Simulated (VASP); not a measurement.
# BiCl (R-3m) in VASP: single point with LDA

Aim: the single point of BiCl with LDA.

All numbers are computed with VASP 6.6.1; they aren't measurements. Logs are shortened: lines on timing, memory, paths and dates and some standing lists are left out, and cuts for length are marked.

## 1. The crystal as given

The structure is trigonal, space group R-3m (No. 166). The conventional cell has a = 3.321 Å, b = 3.321 Å, c = 24.358 Å, α = 90.00°, β = 90.00°, γ = 120.00°. Around Bi (site symmetry 3m) lie 3 Cl at 2.43 Å. Around Cl (site symmetry 3m) lie 3 Bi at 2.43 Å.

The cell comes from a database or a generator and needn't be the stable form of this composition.

## 2. Single point, LDA

Contents of INCAR:

```
PREC = Accurate
ENCUT = 520
EDIFF = 1E-6
ISMEAR = 0
SIGMA = 0.1
LREAL = F
LASPH = T
NELM = 100
ALGO = Fast
ISIF = 2
LWAVE = F
LCHARG = T
GGA = CA
LELF = T
LVHAR = T
NBANDS = 30
```

Contents of KPOINTS:

```
regular mesh
0
Gamma
  6 6 6
```

Contents of POSCAR:

```
BiCl
1.0
    1.6602647979      0.9585543280      8.1192465753
   -1.6602647979      0.9585543280      8.1192465753
    0.0000000000     -1.9171086560      8.1192465753
Bi Cl
2 2
Direct
    0.2168300000      0.2168300000      0.2168300000
    0.7831700000      0.7831700000      0.7831700000
    0.3883000000      0.3883000000      0.3883000000
    0.6117000000      0.6117000000      0.6117000000
```

Potentials or basis: VASP PAW LDA potentials, release 64 (Bi_d, Cl).

On the command line:

```console
$ cat potpaw_LDA.64/Bi_d/POTCAR potpaw_LDA.64/Cl/POTCAR > POTCAR
$ mpirun -np 1 vasp_std > vasp.out
```

OUTCAR:

```text
PREC = Accurate
   ENCUT = 520
   EDIFF = 1E-6
   ISMEAR = 0
   LREAL = F
   LASPH = T
   NELM = 100
   ISIF = 2
   GGA = CA

 ion  position               nearest neighbor table
   1  0.217  0.217  0.217-   4 2.43   4 2.43   4 2.43   2 3.11   2 3.11   2 3.11
   2  0.783  0.783  0.783-   3 2.43   3 2.43   3 2.43   1 3.11   1 3.11   1 3.11
   3  0.388  0.388  0.388-   2 2.43   2 2.43   2 2.43
   4  0.612  0.612  0.612-   1 2.43   1 2.43   1 2.43

  LATTYP: Found a trigonal (rhomboedric) cell.
 ALAT       =     8.3425098471
 COS(alpha) =     0.9207879488

  Lattice vectors:

 A1 = (   1.6602647979,   0.9585543280,   8.1192465753)
 A2 = (  -1.6602647979,   0.9585543280,   8.1192465753)
 A3 = (   0.0000000000,  -1.9171086560,   8.1192465753)

Analysis of symmetry for initial positions (statically):
=====================================================================
 Subroutine PRICEL returns:
 Original cell was already a primitive cell.

 Routine SETGRP: Setting up the symmetry group for a
 trigonal (rhombohedral) supercell.

 Subroutine GETGRP returns: Found 12 space group operations
 (whereof 12 operations were pure point group operations)
 out of a pool of 12 trial point group operations.

The static configuration has the point symmetry D_3d.

Analysis of symmetry for dynamics (positions and initial velocities):
=====================================================================
 Subroutine PRICEL returns:
 Original cell was already a primitive cell.

 Routine SETGRP: Setting up the symmetry group for a
 trigonal (rhombohedral) supercell.

 Subroutine GETGRP returns: Found 12 space group operations
 (whereof 12 operations were pure point group operations)
 out of a pool of 12 trial point group operations.

The dynamic configuration has the point symmetry D_3d.

 Subroutine INISYM returns: Found 12 space group operations
 (whereof 12 operations are pure point group operations),
 and found     1 'primitive' translations

----------------------------------------------------------------------------------------

                                     Primitive cell

  volume of cell :      77.5284

  direct lattice vectors                    reciprocal lattice vectors
     1.660264798  0.958554328  8.119246575     0.301156780  0.173872948  0.041054712
    -1.660264798  0.958554328  8.119246575    -0.301156780  0.173872948  0.041054712
     0.000000000 -1.917108656  8.119246575     0.000000000 -0.347745896  0.041054712

  length of vectors
     8.342509847  8.342509847  8.342509847     0.350160959  0.350160959  0.350160959

  position of ions in fractional coordinates (direct lattice)
     0.216830000  0.216830000  0.216830000
     0.783170000  0.783170000  0.783170000
     0.388300000  0.388300000  0.388300000
     0.611700000  0.611700000  0.611700000

  ion indices of the primitive-cell ions
   primitive index   ion index
                 1           1
                 2           2
                 3           3
                 4           4

----------------------------------------------------------------------------------------

 KPOINTS: regular mesh

Automatic generation of k-mesh.
 Grid dimensions read from file:
 generate k-points for:    6    6    6

 Generating k-lattice:

  Cartesian coordinates                     Fractional coordinates (reciprocal lattice)
     0.050192797  0.028978825  0.006842452     0.166666667  0.000000000  0.000000000
    -0.050192797  0.028978825  0.006842452     0.000000000  0.166666667  0.000000000
     0.000000000 -0.057957649  0.006842452     0.000000000  0.000000000  0.166666667

  Length of vectors
     0.058360160  0.058360160  0.058360160

  Shift w.r.t. Gamma in fractional coordinates (k-lattice)
     0.000000000  0.000000000  0.000000000

 Subroutine IBZKPT returns following result:
 ===========================================

 Found     32 irreducible k-points:

 Following reciprocal coordinates:
            Coordinates               Weight
  0.000000  0.000000  0.000000      1.000000
  0.166667  0.000000  0.000000      6.000000
  0.333333  0.000000  0.000000      6.000000
  0.500000  0.000000  0.000000      3.000000
  0.166667  0.166667  0.000000      6.000000
  0.333333  0.166667  0.000000     12.000000
[... 16 lines left out ...]
  0.500000  0.500000  0.166667      6.000000
 -0.333333  0.500000  0.166667     12.000000
 [... further k-points ...]
   k-points           NKPTS =     32   k-points in BZ     NKDIM =     32   number of bands    NBANDS=     30
   number of dos      NEDOS =    301   number of ions     NIONS =      4
   total plane-waves  NPLWV = 262144
   dimension x,y,z NGX =    64 NGY =   64 NGZ =   64
   dimension x,y,z NGXF=   128 NGYF=  128 NGZF=  128
   ions per type =               2   2
   NGX,Y,Z   is equivalent  to a cutoff of  12.75, 12.75, 12.75 a.u.
   NGXF,Y,Z  is equivalent  to a cutoff of  25.51, 25.51, 25.51 a.u.
 SYSTEM =  unknown system
   PREC   = accura    normal or accurate (medium, high low for compatibility)
   ISTART =      0    job   : 0-new  1-cont  2-samecut
   ICHARG =      2    charge: 1-file 2-atom 10-const
   ISPIN  =      1    spin polarized calculation?
   LNONCOLLINEAR =      F non collinear calculations
   LSORBIT =      F    spin-orbit coupling
   LASPH  =      T    aspherical Exc in radial PAW
   ENCUT  =  520.0 eV  38.22 Ry    6.18 a.u.  15.51 15.51 15.51*2*pi/ulx,y,z
   NELM   =    100;   NELMIN=  2; NELMDL= -5     # of ELM steps
   EDIFF  = 0.1E-05   stopping-criterion for ELM
   LREAL  =      F    real-space projection
   EDIFFG = 0.1E-04   stopping-criterion for IOM
   NSW    =      0    number of steps for IOM
   IBRION =     -1    ionic relax: 0-MD 1-quasi-New 2-CG
   NFREE  =      0    steps in history (QN), initial steepest desc. (CG)
   ISIF   =      2    stress and relaxation
   ISYM   =      2    0-nonsym 1-usesym 2-fastsym
   POTIM  = 0.5000    time-step for ionic-motion
   TEBEG  =    0.0;   TEEND  =   0.0 temperature during run
   PSTRESS=    0.0 pullay stress
   NELECT =      44.0000    total number of electrons
   NUPDOWN=      -1.0000    fix difference up-down
   EMIN   =  10.00;   EMAX   =-10.00  energy-range for DOS
   EFERMI =   0.00;   METHOD = LEGACY
   ISMEAR =     0;   SIGMA  =   0.10  broadening in eV -4-tet -1-fermi 0-gaus
   EFERMI_NEDOS =   21; number of points for ismear=-14 and -15
   IALGO  =     68    algorithm
   IMIX   =      4    mixing-type and parameters
     AMIX     =   0.40;   BMIX     =  1.00
     AMIX_MAG =   1.60;   BMIX_MAG =  1.00
  volume/ion in A,a.u.               =      19.38       130.80
  Fermi-wavevector in a.u.,A,eV,Ry     =   1.355414  2.561361 24.995911  1.837148
  Thomas-Fermi vector in A             =   2.482504
   LORBIT       =      0    0 simple, 1 ext, 2 COOP (PROOUT), +10 PAW based schemes
   GGA     = CA    functional components
   LHFCALC =     F    Hartree Fock is set to
   AEXX    =    0.0000 exact exchange contribution
   IVDW    =     0    specifies the selected vdW correction
   LEPSILON=     F    determine dielectric tensor
   LRPA    =     F    only Hartree local field effects (RPA)
 non-spin polarized calculation
 RMM-DIIS sequential band-by-band and
 Gauss-broadening in eV      SIGMA  =   0.10
  energy-cutoff  :      520.00
  volume of cell :       77.53
 maximum number of plane-waves:      2109
 NGX is ok and might be reduce to    64
   NGX = 31   NGY = 31   NGZ = 31

 number of electron      44.0000001 magnetization

 Free energy of the ion-electron system (eV)
  ---------------------------------------------------
  ext. energy  EPLUGINS =         0.00000000
  ---------------------------------------------------
  free energy    TOTEN  =       -10.16572301 eV

  energy without entropy =      -10.15911512  energy(sigma->0) =      -10.16241906

 E-fermi :  10.5896     XC(G=0): -11.5338

 val. band max:       10.5618529441   @ k =   0.5000   0.1667   0.0000
 cond. band min:      10.7102074165   @ k =   0.5000   0.3333   0.3333
 fundamental gap:      0.1483544724
 Fermi energy:        10.5896178591

 k-point     1 :       0.0000    0.0000    0.0000
  band No.  band energies     occupation
      1     -13.2704      2.00000
      2     -13.2703      2.00000
      3     -13.2703      2.00000
      4     -13.2071      2.00000
      5     -13.1580      2.00000
      6     -13.1580      2.00000
[... 22 lines left out ...]
     29      18.7443      0.00000
     30      19.2445      0.00000

 k-point     2 :       0.1667    0.0000    0.0000
  band No.  band energies     occupation
      1     -13.3538      2.00000
      2     -13.2541      2.00000
      3     -13.2423      2.00000
      4     -13.2088      2.00000
      5     -13.1408      2.00000
      6     -13.1075      2.00000
[... 22 lines left out ...]
     29      17.9089      0.00000
     30      19.0401      0.00000

 k-point     3 :       0.3333    0.0000    0.0000
  band No.  band energies     occupation
      1     -13.4886      2.00000
      2     -13.3680      2.00000
      3     -13.2581      2.00000
      4     -13.2262      2.00000
      5     -13.1594      2.00000
      6     -13.0556      2.00000
[... 22 lines left out ...]
     29      17.7379      0.00000
     30      19.0213      0.00000

 k-point     4 :       0.5000    0.0000    0.0000
  band No.  band energies     occupation
      1     -13.5452      2.00000
      2     -13.4488      2.00000
      3     -13.2696      2.00000
      4     -13.2589      2.00000
      5     -13.1705      2.00000
      6     -13.0160      2.00000
[... 616 lines left out ...]
     29      17.5650      0.00000
     30      18.7218      0.00000

 k-point    23 :       0.5000    0.5000    0.1667
  band No.  band energies     occupation
      1     -13.4901      2.00000
      2     -13.3684      2.00000
      3     -13.2582      2.00000
      4     -13.2260      2.00000
      5     -13.1595      2.00000
      6     -13.0551      2.00000
[... 22 lines left out ...]
     29      17.8855      0.00000
     30      18.6740      0.00000

 k-point    24 :      -0.3333    0.5000    0.1667
  band No.  band energies     occupation
      1     -13.5109      2.00000
      2     -13.4085      2.00000
      3     -13.2758      2.00000
      4     -13.1891      2.00000
      5     -13.1679      2.00000
      6     -13.0529      2.00000
[... 22 lines left out ...]
     29      17.7236      0.00000
     30      19.0394      0.00000

 [... further k-points ...]

------------------------ aborting loop because EDIFF is reached ----------------------------------------

  FORCE on cell =-STRESS in cart. coord.  units (eV):
  Direction    XX          YY          ZZ          XY          YZ          ZX
  --------------------------------------------------------------------------------------
  -------------------------------------------------------------------------------------
  Total       21.6869353     21.6869353     30.4875719      0.0000000     -0.0000000     -0.0000000
  in kB      448.1750675    448.1750675    630.0461283      0.0000000     -0.0000000     -0.0000000
  external PRESSURE =     508.7987544 kB  Pullay stress =       0.0000000 kB

 VOLUME and BASIS-vectors are now :
 -----------------------------------------------------------------------------
  energy-cutoff  :      520.00
  volume of cell :       77.53
      direct lattice vectors                 reciprocal lattice vectors
     1.660264798  0.958554328  8.119246575     0.301156780  0.173872948  0.041054712
    -1.660264798  0.958554328  8.119246575    -0.301156780  0.173872948  0.041054712
     0.000000000 -1.917108656  8.119246575     0.000000000 -0.347745896  0.041054712

 POSITION                                       TOTAL-FORCE (eV/Angst)
 -----------------------------------------------------------------------------------
      0.00000      0.00000      5.28149         0.000000     -0.000000     -6.058652
      0.00000      0.00000     19.07625         0.000000     -0.000000      6.058652
      0.00000      0.00000      9.45811         0.000000      0.000000     -7.939487
      0.00000      0.00000     14.89963         0.000000     -0.000000      7.939487
 -----------------------------------------------------------------------------------
    total drift:                                0.000000     -0.000000     -0.000000

  FREE ENERGIE OF THE ION-ELECTRON SYSTEM (eV)
  ---------------------------------------------------
  free  energy   TOTEN  =       -10.1657230069 eV

  energy  without entropy=      -10.1591151184  energy(sigma->0) =      -10.16241906
```

It took 5.9 min on 1 thread of Intel Xeon Platinum 8375C at 2.90GHz (Ice Lake), shared host; peak memory 0.41 GiB.

Results:

- Free energy: -10.1657 eV
- Pressure: 50.9 GPa
- Largest force: 7.939 eV/Å
- Band gap on the k mesh: none (metal or under the smearing width)

Forces in eV/Å, atoms in the order of the input:
```
Bi   0.000  0.000 -6.059
Bi   0.000  0.000  6.059
Cl   0.000  0.000 -7.939
Cl   0.000  0.000  7.939
```

Levels at points of the mesh, in eV from the Fermi level:
```tsv
k point	band 20	band 21	band 22	band 23	band 24	band 25
(0.00, 0.00, 0.00)	-2.87	-0.75	2.01	3.11	3.11	4.00
(0.50, 0.00, 0.00)	-4.59	-2.59	-1.26	1.45	1.92	2.05
(0.50, 0.50, 0.00)	-5.33	-1.82	-1.40	1.15	1.64	2.04
(0.50, 0.50, 0.50)	-4.61	-0.29	2.42	2.99	2.99	4.19
```

Caveat: the k mesh is coarse (spacing up to 0.37 Å⁻¹), so the values aren't converged; the pressure on the cell as given is tens of GPa; spin-orbit coupling is left out, which moves the levels of the heavy elements; forces of over 1 eV/Å show positions far from the minimum, so gaps and moduli don't describe the material at rest.
